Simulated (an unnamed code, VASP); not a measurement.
# TiSnGe2As4SeS (1T-SnSSe under TiGe2As4, AA'): VASP beside the unnamed code

Wanted: the spread between two codes on one cell, functional and k mesh. The structure shown is the start of the unnamed-code relaxation below; VASP solves that cell, so the two are compared at the walk's first step.

Program: the unnamed code. Level of theory: plane waves, with VASP 6.6.1 beside it; PBE with D3(BJ). Results are calculated unless marked as measured.

### Step 1. The structure

The cell holds 10 atoms: 1 Se, 1 Sn, 1 S, 4 As, 2 Ge and 1 Ti. Its edges and angles: a = 3.757 Å, b = 3.757 Å, c = 59.763 Å, α = 90.0°, β = 90.0°, γ = 120.0°. Vacuum lies along c.

### Step 2. The unnamed code: relaxation, PBE with D3(BJ)

The unnamed code runs on its default PAW (the set named soft_2) files.

The two programs are compared at the cell with which this relaxation starts, whose forces are those of its first step.

input.yaml reads:

```yaml
crystal:
  lattice:
    - [3.7575, 0.0, 0.0]
    - [-1.87875, 3.2540904547, 0.0]
    - [0.0, 0.0, 59.7630829036]
  atoms:
    - { symbol: Se, position: [0.6666666667, 0.3333333333, 0.3798331494] }
    - { symbol: Sn, position: [0.0, 0.0, 0.3991334227] }
    - { symbol: S, position: [0.3333333333, 0.6666666667, 0.4140996384] }
    - { symbol: As, position: [0.3333333333, 0.6666666667, 0.464297852] }
    - { symbol: Ge, position: [0.0, 0.0, 0.4787381822] }
    - { symbol: As, position: [0.0, 0.0, 0.517558134] }
    - { symbol: Ti, position: [0.3333333333, 0.6666666667, 0.5422323513] }
    - { symbol: As, position: [0.0, 0.0, 0.5669065686] }
    - { symbol: Ge, position: [0.0, 0.0, 0.6057265204] }
    - { symbol: As, position: [0.3333333333, 0.6666666667, 0.6201668506] }
  periodic: [true, true, false]
kpoints:
  mp_grid: { grid: [12, 12, 1] }
hamiltonian:
  xc: pbe
  dispersion: d3bj
scf:
  occupations: { method: fermi_dirac, width: 0.05 }
  convergence: { dr2_threshold: 1.0e-09 }
relax:
  f_tol: 0.004
  max_steps: 90
  cell: {}
output:
  write_potential: true
  write_density: true
  volumetric_format: npy
```

Launch:

```console
dft run input.yaml --threads 4 --pin off --max-ram 12288MiB --backend cpu --events-out ev --progress --plain --runs-dir out
```

Numbers of over 12 decimals in the logs are rounded to 6 here.

Output:

```text
Warning: relax.cell: scf.convergence.dr2_threshold = 1e-9 eV is looser than the 1.68475018878e-10 eV advised for a relaxation that steers and ends on the stress (1e-10 eV for each atom of the cell: 10, times the square of relax.cell.stress_2d_tol = 0.05 N/m over 24.4 Å (the atoms' height at the walk's start and 5 Å past either face), 2.052e-2 GPa, over a crystal's default 0.05). What an SCF threshold leaves in a stress goes as its square root, and in the free energy as the threshold itself, and one threshold admits the most on a small cell: [figures from the program's tests cut] Set scf.convergence.dr2_threshold to 1.68475018878e-10 eV or tighter. [rest of the remark cut]
Engine: dft, aarch64-unknown-linux-gnu
Pseudopotentials: kind: paw
Pseudopotential: Se, paw, valence charge 16, recommended cutoff 420 eV (normal), Se.paw
Pseudopotential: Sn, paw, valence charge 14, recommended cutoff 420 eV (normal), Sn.paw
Pseudopotential: S, paw, valence charge 6, recommended cutoff 420 eV (normal), S.paw
Pseudopotential: As, paw, valence charge 15, recommended cutoff 420 eV (normal), As.paw
Pseudopotential: Ge, paw, valence charge 14, recommended cutoff 420 eV (normal), Ge.paw
Pseudopotential: Ti, paw, valence charge 12, recommended cutoff 420 eV (normal), Ti.paw
Functional definition: PBE
  parameter kappa = 0.804
  parameter beta = 0.066725
  exchange = pbe_x(kappa = kappa, mu = beta*pi^2/3)
  correlation = pbe_c(beta = beta)
Crystal: 10 atoms, lattice volume = 730.738 Å³
Basis set: ecut = 420 eV, 14323 PW (Γ), exchange–correlation on 54×54×800 points (8 copies of the dense FFT grid, shifted against one another)
Bands: 82, of which v1, the nominal top of the filled ones, is band 68 counted from 1 (67 counted from 0)
Symmetry: 6 space group operations
Space group: P3m1 (ITA 156), of the structure as read, at distance tolerance 9.0e-5 Å
k-points: 19 of 144 (time reversal used)
Non-local potential: Se, projectors of the file, l = 0: 2, l = 1: 2, l = 2: 3, l = 3: 1
Non-local potential: Sn, projectors of the file, l = 0: 2, l = 1: 2, l = 2: 2, l = 3: 2
Non-local potential: S, projectors of the file, l = 0: 2, l = 1: 2, l = 2: 2
Non-local potential: As, projectors of the file, l = 0: 2, l = 1: 2, l = 2: 3, l = 3: 1
Non-local potential: Ge, projectors of the file, l = 0: 2, l = 1: 2, l = 2: 3, l = 3: 1
Non-local potential: Ti, projectors of the file, l = 0: 3, l = 1: 2, l = 2: 3, l = 3: 1
PAW form: soft (Blöchl's): semilocal exchange-correlation on the pseudo side does not see the compensation charge
PAW one-centre angular grid: Se, 590 points (default); XC on 64 Gauss nodes
PAW one-centre angular grid: Sn, 590 points (default); XC on 64 Gauss nodes
PAW one-centre angular grid: S, 110 points (default); XC on 64 Gauss nodes
PAW one-centre angular grid: As, 590 points (default); XC on 64 Gauss nodes
PAW one-centre angular grid: Ge, 590 points (default); XC on 64 Gauss nodes
PAW one-centre angular grid: Ti, 590 points (default); XC on 64 Gauss nodes
Initial density: superposition of atomic densities (neutral atoms: chi_scale 0, normalization atom), corrected by the library's trained network
Initial wavefunctions: pseudopotential atomic-orbital guess
Functional: x = pbe(κ = 0.804, μ = 0.219515), c = pbe(β = 0.066725)
SCF iter   1: F=—  HF=-42910.988020 eV  |F-HF|=—  |Δ(HF+E_count)|=         —  Δρ=3.94e-3  dr2=5.13e-1  ethr=1.77e-3  ⟨swp⟩=12.3  Hψ=8610  notcnv=0  defer=51
preconditioner: auto → LDOS  [metal: Δε(μ)=0.005 eV  Ē_g=8.871 eV  σ=0.050 eV  W_gap=0.03  n_scr=116 (ndim 8)  ℏωp=9.5 eV  f_vac=0.701  D(μ)=2.24/eV (n_scr^D=14)  β→1.0]
SCF iter   2: F=—  HF=-42910.971173 eV  |F-HF|=—  |Δ(HF+E_count)|=   1.68e-2  Δρ=2.58e-3  dr2=1.37e-1  ethr=3.78e-4  ⟨swp⟩=3.8  Hψ=2943  notcnv=0  defer=88
SCF iter   3: F=—  HF=-42910.955768 eV  |F-HF|=—  |Δ(HF+E_count)|=   1.54e-2  Δρ=9.15e-4  dr2=2.08e-2  ethr=1.01e-4  ⟨swp⟩=3.1  Hψ=2589  notcnv=0  defer=88
SCF iter   4: F=—  HF=-42910.952118 eV  |F-HF|=—  |Δ(HF+E_count)|=   3.65e-3  Δρ=2.47e-4  dr2=3.33e-3  ethr=1.53e-5  ⟨swp⟩=3.0  Hψ=2433  notcnv=0  defer=88
SCF iter   5: F=—  HF=-42910.951677 eV  |F-HF|=—  |Δ(HF+E_count)|=   4.41e-4  Δρ=1.03e-4  dr2=7.70e-5  ethr=2.45e-6  ⟨swp⟩=3.0  Hψ=2318  notcnv=0  defer=88
SCF iter   6: F=—  HF=-42910.951715 eV  |F-HF|=—  |Δ(HF+E_count)|=   3.79e-5  Δρ=3.74e-5  dr2=1.19e-5  ethr=5.66e-8  ⟨swp⟩=3.8  Hψ=2836  notcnv=0  defer=88
[...]
WARN: The output density's exchange-correlation potential varies sharply where the density is thin. Do not read a vacuum level from v_tot or v_xc, or from such a field of the output density. On a cell that repeats whose density bears no net charge and no dipole along the vacuum's axis use v_es (v_loc + v_h of the components); under efield.dipole_correction with no amplitude use v_es + v_field, which holds any externa [...]
SCF converged after 5 iterations
Free energy (F): -42914.991079 eV
Harris-Foulkes:  -42914.991079 eV  (|F-HF|=1.16e-10)
Internal energy: -42914.979515 eV  (E = F + TS)
E sigma→0 (E₀):  -42914.985297 eV
Entropy (-TS):   -0.011564 eV (-1.156 meV/atom)
Fermi energy:    -5.093605 eV
--- Per-component energies (eV) ---
  E_band       = -3841.026030
  E_kinetic    = 1319.695400
  E_local      = -1192531.536681  (includes V_loc(G=0)·N_el)
  E_nonlocal   = -2435.127645
  E_hartree    = 595335.288304
  E_xc         = -1147.759451
  E_vxc        = -848.042849  (∫ρ·V_xc dr)
  E_paw        = -19080.646641  (= ΣΔE_a)
  E_vpaw       = -16.598240  (= ΣTr[D̂ρ^β])
  E_aug_tail   = 0.000140  (compensation charges beyond the density's cutoff)
  E_ewald      = 575628.321753
  E_disp       = -3.214695  (pairwise vdW)
  E_smearing   = -0.011564  (= −TS)
  E_closure    = 0.000000  (closes the sum)
  Σ components = -42914.991079   (vs F -42914.991079, Δ=0.00e0)
--- Forces (eV/Å), atoms counted from 1 ---
  atom   1  Se     0.00000000     0.00000000    -0.00046495
  atom   2  Sn     0.00000000     0.00000000    -0.00018626
  atom   3  S     -0.00000000    -0.00000000    -0.00019688
  atom   4  As    -0.00000000    -0.00000000     0.00021700
  atom   5  Ge    -0.00000000    -0.00000000     0.00030493
  atom   6  As    -0.00000000    -0.00000000     0.00005475
  atom   7  Ti    -0.00000000    -0.00000000    -0.00032291
  atom   8  As     0.00000000    -0.00000000     0.00040372
  atom   9  Ge    -0.00000000    -0.00000000     0.00009929
  atom  10  As     0.00000000    -0.00000000     0.00009035
  max |Σ_I F_I| component: 9.46e-7 eV/Å
--- 2D stress c σ (N/m, compression-positive) ---
       -0.027704      -0.000000      -0.000000
       -0.000000      -0.027704       0.000000
       -0.000000       0.000000      -0.000000
  P = ½ c Tr σ = -0.0277 N/m
--- Band table (eV; the first three rows and the last of 19) ---
  k-point 0: bands = [... 64 lower, -5.3817, -5.3817, -5.0264, -5.0264, -4.4216, -4.0510, -3.2970, -3.1727, ... 10 higher]
  k-point 1: bands = [... 64 lower, -5.6138, -5.5497, -5.1896, -5.1349, -4.2644, -3.8173, -2.7855, -2.7080, ... 10 higher]
  k-point 2: bands = [... 64 lower, -5.8667, -5.7810, -5.5142, -5.3906, -4.3477, -3.6117, -2.9561, -2.8934, ... 10 higher]
  k-point 18: bands = [... 64 lower, -7.0738, -6.8894, -6.3677, -5.7252, -4.2155, -4.0437, -3.7878, -3.7040, ... 10 higher]
  the weakly bound empty levels are not read free of the cell's end (no_gap_told)
--- Relaxed structure (12 steps of the walk, 12 accepted, 1 SCFs on fresh bases) ---
  F+E_penalty+E_count = -42914.99107897 eV   max|allowed force component| = 4.649e-4 eV/Å   (the final SCF, on the basis selected at the relaxed cell)
  cell:  # Å, volume = 722.4376 Å³
    - [3.736099, 0, 0]
    - [-1.868049, 3.235557, 0]
    - [0, 0, 59.7630829036]
  atoms:
    - { symbol: Se, position: [0.666667, 0.333333, 0.353113] }
    - { symbol: Sn, position: [-7.401486830726674e-18, -3.145631903018446e-17, 0.380270] }
    - { symbol: S, position: [0.333333, 0.666667, 0.404866] }
    - { symbol: As, position: [0.333333, 0.666667, 0.465970] }
    - { symbol: Ge, position: [-7.401486830726676e-18, -3.145631903018446e-17, 0.485285] }
    - { symbol: As, position: [-7.401486830726673e-18, -3.1456319030184456e-17, 0.525984] }
    - { symbol: Ti, position: [0.333333, 0.666667, 0.550049] }
    - { symbol: As, position: [-7.401486830726676e-18, -3.145631903018446e-17, 0.574172] }
    - { symbol: Ge, position: [-7.401486830726676e-18, -3.145631903018446e-17, 0.614816] }
    - { symbol: As, position: [0.333333, 0.666667, 0.634168] }
```

It took 9.1 min on 4 threads of Arm Neoverse V1, shared host; peak memory 2.1 GiB.

In the SCF lines HF is the Harris–Foulkes energy and dr2 the Hartree energy of the density residual, in eV; the loop may stop once dr2 is under the threshold and the program's other checks hold. Hψ counts applications of the Hamiltonian.

(Continued in part 2 of 2.)

[Lines on the potential files, build, host, timing and source positions are cut from VASP's logs without a mark.]

[Logs are printed without paths, hosts, clocks, repeated set-up lines and the standing remarks that a program may print on its own settings, such as how far it seeks lower states.]

[Hosts, paths, dates, database ids (printed as entryN), source tags and the programs' standing remarks are cut or masked in the printed files.]

[VASP runs that did not converge can be left out without a line of their own.]
